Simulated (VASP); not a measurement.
Calculation: PBEsol GGA, VASP's PBE PAW potentials (set 64) (plane waves; VASP).

The input files of a VASP run:

### KPOINTS
```
k-points along high-symmetry lines
15
Line-mode
Reciprocal
  0.000000   0.000000   0.000000 ! GAMMA
  0.500000   0.000000   0.500000 ! X

  0.500000   0.000000   0.500000 ! X
  0.625000   0.250000   0.625000 ! U

  0.375000   0.375000   0.750000 ! K
  0.000000   0.000000   0.000000 ! GAMMA

  0.000000   0.000000   0.000000 ! GAMMA
  0.500000   0.500000   0.500000 ! L

  0.500000   0.500000   0.500000 ! L
  0.500000   0.250000   0.750000 ! W

  0.500000   0.250000   0.750000 ! W
  0.500000   0.000000   0.500000 ! X
```

### INCAR
```
ALGO = Normal
EDIFF = 1E-7
ENCUT = 400
GGA = PS
ICHARG = 11
ISMEAR = 0
LASPH = .True.
LCHARG = .False.
LMAXMIX = 4
LORBIT = 11
LREAL = .False.
LWAVE = .False.
NELM = 100
PREC = Accurate
SIGMA = 0.05
SYSTEM = InTe
```

POSCAR:
```
InTe
1.0
  0.0000000000   3.0813246343   3.0813246343
  3.0813246343   0.0000000000   3.0813246343
  3.0813246343   3.0813246343   0.0000000000
In Te
1 1
Cartesian
  0.0000000000   0.0000000000   0.0000000000
  3.0813246343   3.0813246343   3.0813246343
```

POTCAR, in this order: In_d Te (PBE.64 set). Program: vasp_std. Read from the step before: CHGCAR.

The run wrote:

File OSZICAR:
```
       N       E                     dE             d eps       ncg     rms          rms(c)
DAV:   1     0.107176900783E+03    0.10718E+03   -0.74334E+03  2363   0.124E+03
DAV:   2     0.349776769392E+00   -0.10683E+03   -0.10455E+03  2440   0.300E+02
DAV:   3    -0.717119469480E+01   -0.75210E+01   -0.72887E+01  3045   0.850E+01
DAV:   4    -0.736907347556E+01   -0.19788E+00   -0.19779E+00  3062   0.150E+01
DAV:   5    -0.737526000251E+01   -0.61865E-02   -0.61863E-02  3215   0.220E+00
DAV:   6    -0.737547440379E+01   -0.21440E-03   -0.21440E-03  3158   0.370E-01
DAV:   7    -0.737547787233E+01   -0.34685E-05   -0.34684E-05  3253   0.471E-02
DAV:   8    -0.737547793735E+01   -0.65015E-07   -0.65575E-07  2780   0.668E-03
   1 F= -.73754779E+01 E0= -.73752022E+01  d E =-.551380E-03
```

File OUTCAR:
```
 val. band max:        6.2326598264   @ k =   0.3214   0.3214   0.6429

 cond. band min:       6.2790757813   @ k =   0.1071   0.1071   0.1071



 k-point     1 :       0.0000    0.0000    0.0000
  band No.  band energies     occupation
      1      -7.7385      2.00000
      2      -7.7385      2.00000
      3      -7.7142      2.00000
      4      -7.7142      2.00000
      5      -7.7142      2.00000
      6      -5.7512      2.00000
      7       4.6116      2.00000
      8       5.2627      2.00000
      9       5.2627      2.00000
     10       5.2627      2.00000
     11      12.1692      0.00000
     12      12.1699      0.00000
     13      12.1790      0.00000

 k-point     2 :       0.0357    0.0000    0.0357
  band No.  band energies     occupation
      1      -7.7396      2.00000
      2      -7.7383      2.00000
      3      -7.7144      2.00000
      4      -7.7137      2.00000
      5      -7.7137      2.00000
      6      -5.7369      2.00000
      7       4.3120      2.00000
      8       5.2359      2.00000
      9       5.2359      2.00000
     10       5.6006      2.00000
     11      11.8417      0.00000
     12      12.0547      0.00000
     13      12.0566      0.00000

 k-point     3 :       0.0714    0.0000    0.0714
  band No.  band energies     occupation
      1      -7.7432      2.00000
      2      -7.7376      2.00000
      3      -7.7151      2.00000
      4      -7.7122      2.00000
      5      -7.7122      2.00000
      6      -5.6937      2.00000
      7       3.8605      2.00000
      8       5.1580      2.00000
      9       5.1580      2.00000
     10       6.1598      1.99356
     11      11.1327      0.00000
     12      11.9474      0.00000
     13      11.9535      0.00000

 k-point     4 :       0.1071    0.0000    0.1071
  band No.  band energies     occupation
      1      -7.7499      2.00000
      2      -7.7365      2.00000
      3      -7.7162      2.00000
      4      -7.7099      2.00000
...
```

The density is held fixed in this step, so its total energy and stress have no physical meaning. Unless said otherwise, spin-orbit coupling is left out, though it shifts the bands of the heavy elements here.

The structure comes from a computed database's InTe entry (Fm-3m); how it stands against other phases isn't given here. It was relaxed first. The electron count is odd and the run is not spin-polarised, which forces a metal.
